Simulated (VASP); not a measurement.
Computed with PBEsol GGA, VASP's PBE PAW potentials (set 64) (plane waves; VASP).

Input for VASP

File KPOINTS:
```
kpoints
0
G
7 7 7
0 0 0
```

**INCAR**
```
LWAVE = .FALSE.
LCHARG = .FALSE.
NELM = 100   # most electronic steps
ENCUT = 500   # plane-wave cut-off (eV)
PSTRESS = 100   # kbar
ALGO = Normal
ISIF = 3
LREAL = .FALSE.   # projection in real space or not
LASPH = .TRUE.
EDIFF = 1E-6   # SCF stop (eV)
LMAXMIX = 4
SYSTEM = SrTe
IBRION = 2   # conjugate gradients
GGA = PS
PREC = Accurate
NSW = 40   # most ionic steps
SIGMA = 0.05   # width (eV)
EDIFFG = -0.02
ISMEAR = 0
```

**POSCAR**
```
SrTe
1
    3.8867909016     0.0000000000     0.0000000000
    0.0000000000     3.8867909016     0.0000000000
    0.0000000000     0.0000000000     3.8867909016
Sr Te
1 1
Direct
  0.0000000000   0.0000000000   0.0000000000
  0.5000000000   0.5000000000   0.5000000000
```

POTCAR, in this order: Sr_sv Te (PBE.64 set). Program: vasp_std.

The run wrote:

**OSZICAR**
```
       N       E                     dE             d eps       ncg     rms          rms(c)
DAV:   1     0.684649264099E+02    0.68465E+02   -0.73036E+03   480   0.116E+03
DAV:   2    -0.442684614835E+01   -0.72892E+02   -0.68763E+02   564   0.204E+02
DAV:   3    -0.823802000042E+01   -0.38112E+01   -0.37697E+01   628   0.424E+01
DAV:   4    -0.842486283389E+01   -0.18684E+00   -0.18674E+00   708   0.904E+00
DAV:   5    -0.842684291130E+01   -0.19801E-02   -0.19800E-02   640   0.103E+00    0.174E+01
DAV:   6    -0.833457419231E+01    0.92269E-01   -0.13746E-01   616   0.236E+00    0.108E+01
DAV:   7    -0.832131477181E+01    0.13259E-01   -0.17963E-01   672   0.304E+00    0.611E-01
DAV:   8    -0.831853435495E+01    0.27804E-02   -0.26639E-02   592   0.923E-01    0.249E-01
DAV:   9    -0.831866912331E+01   -0.13477E-03   -0.93817E-04   616   0.222E-01    0.107E-01
DAV:  10    -0.831870708853E+01   -0.37965E-04   -0.56050E-05   608   0.496E-02    0.207E-02
DAV:  11    -0.831871086962E+01   -0.37811E-05   -0.64816E-06   608   0.187E-02    0.148E-02
DAV:  12    -0.831871053053E+01    0.33910E-06   -0.37343E-07   388   0.452E-03
   1 F= -.46538036E+01 E0= -.46538036E+01  d E =-.465380E+01
       N       E                     dE             d eps       ncg     rms          rms(c)
DAV:   1    -0.929183960529E+01   -0.97313E+00   -0.33591E+01   568   0.457E+01    0.120E+01
DAV:   2    -0.818483849681E+01    0.11070E+01   -0.21334E+00   592   0.136E+01    0.413E+00
DAV:   3    -0.783098153215E+01    0.35386E+00   -0.11639E+00   852   0.732E+00    0.205E+00
DAV:   4    -0.785013194641E+01   -0.19150E-01   -0.27931E-02   760   0.119E+00    0.121E+00
DAV:   5    -0.786503689073E+01   -0.14905E-01   -0.19425E-02   768   0.737E-01    0.405E-01
DAV:   6    -0.786758938587E+01   -0.25525E-02   -0.63261E-03   776   0.481E-01    0.166E-01
DAV:   7    -0.786754502184E+01    0.44364E-04   -0.15183E-04   596   0.117E-01    0.757E-02
DAV:   8    -0.786754171067E+01    0.33112E-05   -0.27327E-05   740   0.365E-02    0.204E-02
DAV:   9    -0.786754170231E+01    0.83621E-08   -0.15433E-06   396   0.150E-02
   2 F= -.46677453E+01 E0= -.46674195E+01  d E =-.139417E-01
       N       E                     dE             d eps       ncg     rms          rms(c)
DAV:   1    -0.839893387912E+01   -0.53139E+00   -0.66774E+00   544   0.208E+01    0.558E+00
DAV:   2    -0.821646041803E+01    0.18247E+00   -0.61101E-01   716   0.627E+00    0.268E+00
DAV:   3    -0.814099784162E+01    0.75463E-01   -0.10559E-01   856   0.218E+00    0.244E+00
DAV:   4    -0.813080171168E+01    0.10196E-01   -0.35433E-02   756   0.113E+00    0.126E+00
DAV:   5    -0.813160140668E+01   -0.79970E-03   -0.20068E-02   792   0.823E-01    0.151E-01
DAV:   6    -0.813179427269E+01   -0.19287E-03   -0.46074E-04   760   0.181E-01    0.763E-02
DAV:   7    -0.813179716178E+01   -0.28891E-05   -0.18180E-05   576   0.330E-02    0.224E-02
DAV:   8    -0.813179901822E+01   -0.18564E-05   -0.20787E-06   684   0.876E-03    0.711E-03
DAV:   9    -0.813179908942E+01   -0.71197E-07   -0.19938E-07   296   0.367E-03
   3 F= -.47219410E+01 E0= -.47219400E+01  d E =-.681374E-01
```

File OUTCAR:
```
------------------------ aborting loop because EDIFF is reached ----------------------------------------
  FORCE on cell =-STRESS in cart. coord.  units (eV):
  Direction    XX          YY          ZZ          XY          YZ          ZX
  --------------------------------------------------------------------------------------
  Total        3.3929099      3.3929099      3.3929099     -0.0000000     -0.0000000     -0.0000000
  in kB       99.5029668     99.5029668     99.5029668     -0.0000000     -0.0000000     -0.0000000
  external PRESSURE =      -0.4970332 kB  Pullay stress =     100.0000000 kB
  volume of cell :       54.63
      direct lattice vectors                 reciprocal lattice vectors
     3.794451109 -0.000000000  0.000000000     0.263542729  0.000000000 -0.000000000
    -0.000000000  3.794451109  0.000000000     0.000000000  0.263542729 -0.000000000
     0.000000000  0.000000000  3.794451109    -0.000000000 -0.000000000  0.263542729
 POSITION                                       TOTAL-FORCE (eV/Angst)
 -----------------------------------------------------------------------------------
      0.00000      0.00000      0.00000         0.000000      0.000000      0.000000
      1.89723      1.89723      1.89723        -0.000000     -0.000000      0.000000
 -----------------------------------------------------------------------------------
    total drift:                               -0.000000      0.000000      0.000000
  FREE ENERGIE OF THE ION-ELECTRON SYSTEM (eV)
  ---------------------------------------------------
  free  energy   TOTEN  =        -8.1317990894 eV

  energy  without entropy=       -8.1317970857  energy(sigma->0) =       -8.13179809
  enthalpy is  TOTEN    =        -4.7219410262 eV   P V=        3.4098580632

 reached required accuracy - stopping structural energy minimisation
```
(Selected blocks of OUTCAR.)

File CONTCAR:
```
SrTe
   1.00000000000000
     3.7944511088871082   -0.0000000000000000    0.0000000000000000
    -0.0000000000000000    3.7944511088871082    0.0000000000000000
     0.0000000000000000    0.0000000000000000    3.7944511088871082
  Sr              Te
     1     1
Direct
     0.0000000000000000    0.0000000000000000    0.0000000000000000
     0.5000000000000000    0.5000000000000000    0.5000000000000000
```

Energy and stress use the plane-wave basis of the starting cell.

The structure was generated: SrTe was put into the CsCl type type (Pm-3m), which need not be its known phase. This run relaxes it under an external pressure of 10 GPa. Symmetry was kept, so distortions that lower it aren't found.
